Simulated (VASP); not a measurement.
Si (a cell with a defect): single point with PBEsol

The system is Si (a cell with a defect).

```
CELL_PARAMETERS angstrom
0.00000 5.43000 5.43000
5.43000 0.00000 5.43000
5.43000 5.43000 0.00000
ATOMIC_POSITIONS crystal
Si 0.00094 0.00030 0.99986
Si 0.12500 0.12505 0.12487
Si 0.00064 0.00023 0.49872
Si 0.12265 0.12159 0.62764
Si 0.00078 0.49888 0.99986
Si 0.12279 0.62799 0.12108
Si 0.99531 0.50165 0.50123
Si 0.12244 0.62803 0.62770
Si 0.49879 0.00047 0.99993
Si 0.62862 0.12174 0.12110
Si 0.50279 0.99315 0.50155
Si 0.62825 0.12182 0.62767
Si 0.50296 0.50210 0.99242
Si 0.62840 0.62818 0.12116
Si 0.50252 0.50206 0.50153
Si 0.62658 0.62447 0.62376
Si 0.37666 0.37446 0.37366
```

* Program: VASP 6.6.1
* Task: single point
* Functional: PBEsol
* Potentials or basis: VASP PAW PBE potentials, release 64 (Si)
* Cutoff: 520 eV
* k mesh: 2 × 2 × 2
* Occupations: gaussian, width 0.05 eV
* Spin: no spin polarisation

| Property | Result |
| --- | --- |
| Pressure | 3.5 GPa |
| Largest force | 0.040 eV/Å |
| Band gap on the k mesh | zero (band 34 reaches 6.81 eV, above the bottom of band 35 at 6.56 eV) |

Forces in eV/Å, atoms in the order of the input:
```
Si   0.024  0.023  0.017
Si  -0.002  0.000  0.001
Si  -0.018 -0.028  0.023
Si  -0.003 -0.003  0.020
Si  -0.014  0.024 -0.026
Si   0.000  0.016 -0.004
Si   0.018 -0.021 -0.018
Si  -0.029 -0.001  0.003
Si   0.020 -0.018 -0.020
Si   0.022  0.005  0.000
Si  -0.014  0.006 -0.007
Si  -0.004 -0.013  0.005
Si  -0.012 -0.007  0.008
Si   0.000  0.007 -0.015
Si   0.010  0.010  0.015
Si   0.000 -0.002  0.001
Si   0.003  0.000 -0.003
```

Levels at points of the mesh, in eV from the Fermi level:
| k point | band 30 | band 31 | band 32 | band 33 | band 34 | band 35 | band 36 | band 37 | band 38 | band 39 |
| --- | --- | --- | --- | --- | --- | --- | --- | --- | --- | --- |
| (0.00, 0.00, 0.00) | -1.67 | -0.76 | -0.76 | -0.76 | -0.23 | -0.23 | -0.22 | 0.05 | 0.05 | 0.43 |
| (0.50, 0.00, 0.00) | -1.51 | -1.51 | -1.35 | -1.35 | -0.33 | 0.52 | 0.53 | 0.88 | 0.88 | 1.30 |
| (0.00, 0.50, 0.00) | -1.51 | -1.50 | -1.35 | -1.35 | -0.33 | 0.52 | 0.53 | 0.88 | 0.88 | 1.30 |
| (0.00, 0.00, 0.50) | -1.51 | -1.50 | -1.35 | -1.35 | -0.33 | 0.52 | 0.53 | 0.88 | 0.88 | 1.30 |
| (0.50, 0.50, 0.50) | -1.51 | -1.51 | -1.35 | -1.35 | -0.33 | 0.52 | 0.53 | 0.88 | 0.88 | 1.30 |
| (0.50, 0.50, 0.00) | -1.95 | -1.95 | -1.81 | -0.96 | 0.02 | 0.72 | 1.04 | 1.05 | 1.15 | 1.91 |
| (0.00, 0.50, 0.50) | -1.95 | -1.95 | -1.81 | -0.96 | 0.02 | 0.72 | 1.04 | 1.05 | 1.15 | 1.91 |
| (0.50, 0.00, 0.50) | -1.95 | -1.95 | -1.81 | -0.96 | 0.02 | 0.72 | 1.04 | 1.05 | 1.15 | 1.91 |

Run time: 120 s on 1 thread of Intel(R) Xeon(R) 6975P-C (Granite Rapids) (shared host), peak memory 0.46 GiB.

Caveat: the k points lie up to 0.50 Å⁻¹ apart; the PAW data sets were made with another functional, which shifts forces and pressure a little.
